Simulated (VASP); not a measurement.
These are PBE GGA, VASP's PBE PAW potentials (set 64) (plane waves; VASP) values and carry that method's errors.

The input files of a VASP run:

### INCAR
```
! general
SYSTEM   =  GaN
PREC     =  Accurate
ENCUT    =  520
LREAL    =  .False.   ! projection in real space or not
LASPH    =  .True.

! electronic loop
EDIFF    =  1E-8   ! SCF stop (eV)
NELM     =  100   ! most electronic steps
ALGO     =  Normal   ! blocked Davidson
LMAXMIX  =  4   ! l cut-off of mixed one-centre charges

! smearing
ISMEAR   =  0
SIGMA    =  0.05

! functional
GGA      =  PE

! ions
IBRION   =  1   ! quasi-Newton
NSW      =  30   ! most ionic steps
ISIF     =  2
EDIFFG   =  -0.001   ! ionic stop

! output
LWAVE    =  .False.
LCHARG   =  .False.
```

POSCAR:
```
GaN
1.0
  0.0000000000   2.3196919429   2.3196919429
  2.3196919429   0.0000000000   2.3196919429
  2.3196919429   2.3196919429   0.0000000000
Ga N
1 1
Cartesian
  0.0000000000   0.0000000000   0.0000000000
  1.1598459715   1.1598459715   1.1598459715
```

KPOINTS:
```
Regular mesh
0
G
9 9 9
```

POTCAR, in this order: Ga_d N (PBE.64 set). Program: vasp_std.

The resulting files:

OSZICAR:
```
       N       E                     dE             d eps       ncg     rms          rms(c)
DAV:   1     0.945806747402E+02    0.94581E+02   -0.97904E+03   955   0.244E+03
DAV:   2    -0.584949386797E+01   -0.10043E+03   -0.94349E+02  1055   0.365E+02
DAV:   3    -0.138475412232E+02   -0.79980E+01   -0.79516E+01  1045   0.919E+01
DAV:   4    -0.139839963554E+02   -0.13646E+00   -0.13640E+00  1068   0.133E+01
DAV:   5    -0.139862173739E+02   -0.22210E-02   -0.22209E-02  1025   0.151E+00    0.743E+00
DAV:   6    -0.121214776251E+02    0.18647E+01   -0.61120E+00  1390   0.458E+01    0.271E+00
DAV:   7    -0.121215361763E+02   -0.58551E-04   -0.31864E-01   920   0.843E+00    0.175E+00
DAV:   8    -0.121191829495E+02    0.23532E-02   -0.93403E-02  1020   0.427E+00    0.944E-01
DAV:   9    -0.121124848360E+02    0.66981E-02   -0.21245E-02  1372   0.329E+00    0.269E-01
DAV:  10    -0.121129646442E+02   -0.47981E-03   -0.15349E-03   918   0.507E-01    0.130E-01
DAV:  11    -0.121128828062E+02    0.81838E-04   -0.26921E-04  1355   0.351E-01    0.149E-02
DAV:  12    -0.121128872433E+02   -0.44371E-05   -0.26433E-05   975   0.660E-02    0.844E-04
DAV:  13    -0.121128873381E+02   -0.94839E-07   -0.10198E-06  1058   0.131E-02    0.132E-03
DAV:  14    -0.121128873839E+02   -0.45708E-07   -0.51290E-08  1221   0.430E-03    0.290E-04
DAV:  15    -0.121128873802E+02    0.36671E-08   -0.51072E-09   500   0.162E-03
   1 F= -.12112887E+02 E0= -.12112887E+02  d E =-.121129E+02
```

### OUTCAR
```
------------------------ aborting loop because EDIFF is reached ----------------------------------------
  FORCE on cell =-STRESS in cart. coord.  units (eV):
  Direction    XX          YY          ZZ          XY          YZ          ZX
  --------------------------------------------------------------------------------------
  Total       -1.3687153     -1.3687153     -1.3687153      0.0000000      0.0000000      0.0000000
  in kB      -87.8421091    -87.8421091    -87.8421091      0.0000000      0.0000000      0.0000000
  external PRESSURE =     -87.8421091 kB  Pullay stress =       0.0000000 kB
  volume of cell :       24.96
      direct lattice vectors                 reciprocal lattice vectors
     0.000000000  2.319691943  2.319691943    -0.215545862  0.215545862  0.215545862
     2.319691943  0.000000000  2.319691943     0.215545862 -0.215545862  0.215545862
     2.319691943  2.319691943  0.000000000     0.215545862  0.215545862 -0.215545862
  FREE ENERGIE OF THE ION-ELECTRON SYSTEM (eV)
  ---------------------------------------------------
  free  energy   TOTEN  =       -12.1128873802 eV

  energy  without entropy=      -12.1128873802  energy(sigma->0) =      -12.11288738

 reached required accuracy - stopping structural energy minimisation
```
(Selected blocks of OUTCAR.)

The compound is GaN in the zinc blende structure, a metastable form; wurtzite is the usual one. This cell is one point of a volume scan, at 1.06 of the reference volume. The start is the result of an earlier pass.
